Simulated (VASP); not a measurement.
Set up this calculation in VASP 6.6.1, as the native input.

```
Task                   : band structure
Functional             : rev-vdW-DF2
Potentials or basis    : VASP PAW PBE potentials, release 54 (Zr_sv, B)
Cutoff                 : 520 eV
k mesh                 : 10 × 10 × 7
Occupations            : gaussian, width 0.05 eV
Spin                   : no spin polarisation
Hubbard terms          : Zr d U = 5 eV
Further INCAR settings : LASPH = False; ALGO = Normal; EDIFF = 1e-06
```

The structure of ZrB lies in POSCAR:

```
ZrB
1.0
    1.9614334600     -1.9857162700      0.0000000000
    1.9614334600      1.9857162700      0.0000000000
    0.0000000000      0.0000000000      4.0139456300
Zr B
1 1
Direct
    0.0000000000      0.0000000000      0.5000000000
    0.5000000000      0.5000000000      0.5000000000
```

The cell was built by a generator and needn't be a form met in nature.

The input as run:

INCAR

```
SYSTEM = ZrB
  PREC = Accurate
  ENCUT = 520
  EDIFF = 1E-6
  ISMEAR = 0
  SIGMA = 0.05
  LREAL = .FALSE.
  LASPH = .FALSE.
  NELM = 80
  ALGO = Normal
  ISIF = 2
  LWAVE = .FALSE.
  LCHARG = .FALSE.
  LMAXMIX = 4
  LDAU = .TRUE.
  LDAUTYPE = 2
  LDAUL = 2 -1
  LDAUU = 5 0
  LDAUJ = 0 0
  LDAUPRINT = 1
  GGA = MK
  LUSE_VDW = .TRUE.
  AGGAC = 0.0
  PARAM1 = 0.1234
  PARAM2 = 0.711357
  ZAB_VDW = -1.8867
```

KPOINTS

```
regular mesh
0
G
  10 10 7
  0 0 0
```

KPOINTS_OPT

```
path GXSRAZGYX1A1TY,ZT
20
line-mode
reciprocal
 0.0000000000  0.0000000000  0.0000000000  G
 0.4939230150  0.4939230150  0.0000000000  X

 0.4939230150  0.4939230150  0.0000000000  X
 0.0000000000  0.5000000000  0.0000000000  S

 0.0000000000  0.5000000000  0.0000000000  S
 0.0000000000  0.5000000000  0.5000000000  R

 0.0000000000  0.5000000000  0.5000000000  R
 0.4939230150  0.4939230150  0.5000000000  A

 0.4939230150  0.4939230150  0.5000000000  A
 0.0000000000  0.0000000000  0.5000000000  Z

 0.0000000000  0.0000000000  0.5000000000  Z
 0.0000000000  0.0000000000  0.0000000000  G

 0.0000000000  0.0000000000  0.0000000000  G
-0.5000000000  0.5000000000  0.0000000000  Y

-0.5000000000  0.5000000000  0.0000000000  Y
-0.4939230150  0.5060769850  0.0000000000  X1

-0.4939230150  0.5060769850  0.0000000000  X1
-0.4939230150  0.5060769850  0.5000000000  A1

-0.4939230150  0.5060769850  0.5000000000  A1
-0.5000000000  0.5000000000  0.5000000000  T

-0.5000000000  0.5000000000  0.5000000000  T
-0.5000000000  0.5000000000  0.0000000000  Y

 0.0000000000  0.0000000000  0.5000000000  Z
-0.5000000000  0.5000000000  0.5000000000  T
```

Potentials or basis: VASP PAW PBE potentials, release 54 (Zr_sv, B).

Run with:

```sh
$ cat potpaw_PBE.54/Zr_sv/POTCAR potpaw_PBE.54/B/POTCAR > POTCAR
$ mpirun -np 1 vasp_std > vasp.out
```

Results of the run:

```
Pressure                : 88.0 GPa
Band gap along the path : none (metal or under the smearing width)
```

Caveat: the pressure on the cell as given is tens of GPa; the PAW data sets were made with another functional, which shifts forces and pressure a little; U without spin polarisation on a metal has little footing; the U is typed as a test and isn't derived for this compound.

It took 66 s on 1 thread of Intel(R) Xeon(R) Platinum 8488C (Sapphire Rapids), on a shared host, peak memory 0.32 GiB.
